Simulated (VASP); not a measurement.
Computed with PBE GGA, VASP's PBE PAW potentials (set 64) (plane waves; VASP 6.6.1).

VASP ran on this input.

POSCAR:
```
Pt
1
    0.0000000000     2.0160910000     2.0035670000
    1.9565410000     0.0000000000     2.0035670000
    1.9565410000     2.0160910000     0.0000000000
Pt
1
Direct
  0.0000000000   0.0000000000   0.0000000000
```

KPOINTS:
```
Regular mesh
0
G
14 14 14
```

### INCAR
```
SYSTEM  =  Pt
PREC  =  Accurate; ENCUT  =  400; LREAL  =  F
LASPH  =  T; NELECT  =  9.9
EDIFF  =  1E-6; NELM  =  100; ALGO  =  Normal
LMAXMIX  =  6
ISMEAR  =  0; SIGMA  =  0.05
GGA  =  PE
ISIF  =  2
LWAVE  =  F; LCHARG  =  F
```

POTCAR, in this order: Pt (PBE.64 set). Program: vasp_std.

What VASP printed:

OSZICAR:
```
       N       E                     dE             d eps       ncg     rms          rms(c)
DAV:   1     0.229322724980E+02    0.22932E+02   -0.41330E+03  9010   0.715E+02
DAV:   2    -0.735070321601E+01   -0.30283E+02   -0.28708E+02  8037   0.153E+02
DAV:   3    -0.761449192666E+01   -0.26379E+00   -0.26166E+00  9029   0.142E+01
DAV:   4    -0.761534777885E+01   -0.85585E-03   -0.85574E-03  8662   0.860E-01
DAV:   5    -0.761535380711E+01   -0.60283E-05   -0.60286E-05  8707   0.665E-02    0.110E+01
DAV:   6    -0.716699944953E+01    0.44835E+00   -0.13390E+00  7884   0.102E+01    0.563E+00
DAV:   7    -0.713354608759E+01    0.33453E-01   -0.13580E-01  8466   0.321E+00    0.253E+00
DAV:   8    -0.713072312940E+01    0.28230E-02   -0.20812E-03  8230   0.395E-01    0.531E-01
DAV:   9    -0.713055331143E+01    0.16982E-03   -0.15908E-04  8170   0.110E-01    0.151E-02
DAV:  10    -0.713055784980E+01   -0.45384E-05   -0.34839E-06  8973   0.206E-02    0.292E-03
DAV:  11    -0.713055784551E+01    0.42909E-08   -0.38754E-07  4135   0.555E-03
   1 F= -.71305578E+01 E0= -.71293518E+01  d E =-.241200E-02
```

File OUTCAR:
```
------------------------ aborting loop because EDIFF is reached ----------------------------------------
  FORCE on cell =-STRESS in cart. coord.  units (eV):
  Direction    XX          YY          ZZ          XY          YZ          ZX
  --------------------------------------------------------------------------------------
  Total       -1.9645506     -2.2701395     -2.1821351      0.0000000      0.0000000      0.0000000
  in kB     -199.1319102   -230.1071856   -221.1868291      0.0000000      0.0000000      0.0000000
  external PRESSURE =    -216.8086417 kB  Pullay stress =       0.0000000 kB
  volume of cell :       15.81
      direct lattice vectors                 reciprocal lattice vectors
     0.000000000  2.016091000  2.003567000    -0.255553040  0.248004678  0.249554919
     1.956541000  0.000000000  2.003567000     0.255553040 -0.248004678  0.249554919
     1.956541000  2.016091000  0.000000000     0.255553040  0.248004678 -0.249554919
 POSITION                                       TOTAL-FORCE (eV/Angst)
 -----------------------------------------------------------------------------------
      0.00000      0.00000      0.00000         0.000000      0.000000     -0.000000
 -----------------------------------------------------------------------------------
    total drift:                                0.000000     -0.000000      0.000000
  FREE ENERGIE OF THE ION-ELECTRON SYSTEM (eV)
  ---------------------------------------------------
  free  energy   TOTEN  =        -7.1305578455 eV

  energy  without entropy=       -7.1281458457  energy(sigma->0) =       -7.12935185
```
(Selected blocks of OUTCAR.)

The cell is charged (NELECT = 9.9 where neutral Pt has 10), with a uniform compensating background. Its total energy and stress therefore depend on the zero of the potential and aren't those of neutral Pt: the large negative pressure is mostly an artefact of the charge.

The crystal is fcc Pt, strained to a face-centred orthorhombic cell. The cell was not relaxed at this level. The run is one of a series of settings (ISMEAR = 0, NELECT = 9.9, SIGMA = 0.05 against the base run), some of them coarse on purpose.
